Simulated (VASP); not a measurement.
Calculation: PBEsol GGA, VASP's PBE PAW potentials (set 64) (plane waves; VASP).

VASP ran on this input.

KPOINTS:
```
K-points
0
Gamma
 7 7 1
```

### POSCAR
```
Sn(111) slab
1
    4.6226096094     0.0000000000     0.0000000000
   -2.3113048047     4.0032975357     0.0000000000
    0.0000000000     0.0000000000    26.4348172935
Sn
6
Direct
  0.6666670000   0.3333330000   0.3730242405
  1.0000000000   0.0000000000   0.3383415097
  0.3333330000   0.6666670000   0.5175847055
  0.6666670000   0.3333330000   0.4824152945
  1.0000000000   0.0000000000   0.6616584903
  0.3333330000   0.6666670000   0.6269757595
```

INCAR:
```
SYSTEM = Sn(111) slab
PREC = Normal
ENCUT = 400
EDIFF = 1E-6
NELM = 100
ALGO = Normal
LREAL = .FALSE.
LASPH = .TRUE.
ISMEAR = 1
SIGMA = 0.1
GGA = PS
LMAXMIX = 4
LWAVE = .FALSE.
LCHARG = .FALSE.
NELMIN = 4
LDIPOL = .TRUE.
IDIPOL = 3
DIPOL = 0.5 0.5 0.5
LVHAR = .TRUE.
LORBIT = 11
```

POTCAR, in this order: Sn_d (PBE.64 set). Program: vasp_std. Read from the step before: WAVECAR.

Unless said otherwise, spin-orbit coupling is left out, though it shifts the bands of the heavy elements here.

Task: Estimate the energy per atom (σ→0), band gap (on the k-mesh).

Result: 
```
Item                                                        Result
------------------------  ----------------------------------------
energy per atom (σ→0)                               -3.954 eV/atom
band gap (on the k-mesh)  none (metal, semimetal or under 0.01 eV)
```

File OSZICAR:
```
       N       E                     dE             d eps       ncg     rms          rms(c)
DAV:   1    -0.237183174224E+02   -0.23718E+02   -0.18597E-05  1264   0.304E-02    0.602E-03
DAV:   2    -0.237183171553E+02    0.26707E-06   -0.41730E-06   770   0.350E-02    0.385E-03
DAV:   3    -0.237183170654E+02    0.89978E-07   -0.11460E-06   536   0.119E-02    0.165E-03
DAV:   4    -0.237183170600E+02    0.53587E-08   -0.33381E-07   432   0.680E-03
   1 F= -.23718317E+02 E0= -.23721013E+02  d E =0.808715E-02
```

The cell is a thin slab with vacuum, built from Sn (diamond, grey tin, stable below 13 °C): (111) face, as an unreconstructed 1×1 cell with bare dangling bonds on both sides, run without spin polarization. A reconstruction, which this cell can't show, could change the bands at the Fermi level.
